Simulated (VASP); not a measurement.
These are LDA (Ceperley-Alder, Perdew-Zunger), VASP's LDA PAW potentials (set 64) (plane waves; VASP 6.6.1) values and carry that method's errors.

VASP input:

File KPOINTS:
```
K-points
0
Gamma
  13 13 13
```

### POSCAR
```
Hf
1
    0.0000000000     2.1756000000     2.1756000000
    2.1756000000     0.0000000000     2.1756000000
    2.1756000000     2.1756000000     0.0000000000
Hf
1
Direct
  0.0000000000   0.0000000000   0.0000000000
```

### INCAR
```
! general
SYSTEM  = Hf
PREC    = Accurate
ENCUT   = 300   ! plane-wave cut-off (eV)
LREAL   = F   ! projection in real space or not
LASPH   = T

! electronic loop
EDIFF   = 1E-6   ! SCF stop (eV)
NELM    = 100   ! most electronic steps
ALGO    = Normal   ! blocked Davidson
LMAXMIX = 6   ! l cut-off of mixed one-centre charges

! smearing
ISMEAR  = -1   ! Fermi-Dirac
SIGMA   = 0.05   ! width (eV)

! ions
ISIF    = 2

! output
LWAVE   = F
LCHARG  = F
```

POTCAR, in this order: Hf_pv (LDA.64 set). Program: vasp_std.

The run wrote:

### OSZICAR
```
       N       E                     dE             d eps       ncg     rms          rms(c)
DAV:   1     0.103775729997E+01    0.10378E+01   -0.46070E+03  1553   0.669E+02
DAV:   2    -0.107678132499E+02   -0.11806E+02   -0.11386E+02  2132   0.985E+01
DAV:   3    -0.109562893191E+02   -0.18848E+00   -0.18627E+00  1830   0.987E+00
DAV:   4    -0.109571266925E+02   -0.83737E-03   -0.83698E-03  1907   0.674E-01
DAV:   5    -0.109571313212E+02   -0.46287E-05   -0.46287E-05  1827   0.361E-02    0.478E+01
DAV:   6    -0.107203360102E+02    0.23680E+00   -0.22006E-01  1596   0.380E+00    0.285E+01
DAV:   7    -0.106368558015E+02    0.83480E-01   -0.32479E-01  1603   0.445E+00    0.134E+00
DAV:   8    -0.106325197681E+02    0.43360E-02   -0.18509E-02  1598   0.117E+00    0.261E-01
DAV:   9    -0.106325259488E+02   -0.61806E-05   -0.19321E-04  1655   0.142E-01    0.552E-02
DAV:  10    -0.106325261848E+02   -0.23602E-06   -0.18796E-05  1722   0.357E-02    0.529E-02
DAV:  11    -0.106325255805E+02    0.60428E-06   -0.16309E-06  1243   0.116E-02
   1 F= -.10632526E+02 E0= -.10626249E+02  d E =-.125528E-01
```

**OUTCAR**
```
------------------------ aborting loop because EDIFF is reached ----------------------------------------
  FORCE on cell =-STRESS in cart. coord.  units (eV):
  Direction    XX          YY          ZZ          XY          YZ          ZX
  --------------------------------------------------------------------------------------
  Total        0.1081160      0.1081160      0.1081160      0.0000000     -0.0000000      0.0000000
  in kB        8.4107207      8.4107207      8.4107207      0.0000000     -0.0000000      0.0000000
  external PRESSURE =       8.4107207 kB  Pullay stress =       0.0000000 kB
  volume of cell :       20.60
      direct lattice vectors                 reciprocal lattice vectors
     0.000000000  2.175600000  2.175600000    -0.229821658  0.229821658  0.229821658
     2.175600000  0.000000000  2.175600000     0.229821658 -0.229821658  0.229821658
     2.175600000  2.175600000  0.000000000     0.229821658  0.229821658 -0.229821658
 POSITION                                       TOTAL-FORCE (eV/Angst)
 -----------------------------------------------------------------------------------
      0.00000      0.00000      0.00000         0.000000      0.000000      0.000000
 -----------------------------------------------------------------------------------
    total drift:                                0.000000     -0.000000      0.000000
  FREE ENERGIE OF THE ION-ELECTRON SYSTEM (eV)
  ---------------------------------------------------
  free  energy   TOTEN  =       -10.6325255805 eV

  energy  without entropy=      -10.6199728007  energy(sigma->0) =      -10.62624919
```
(Selected blocks of OUTCAR.)

At this cut-off the stress carries a Pulay error, which pulls relaxed volumes low.

The structure comes from a measured Hf entry (Fm-3m) of the Crystallography Open Database, whose conditions weren't checked. This is fcc hafnium; the stable phase at ambient conditions is hcp. The entry's lattice was scaled by 0.98 before the run, which makes the volume 5.9 % smaller, and the cell was not relaxed at this level.
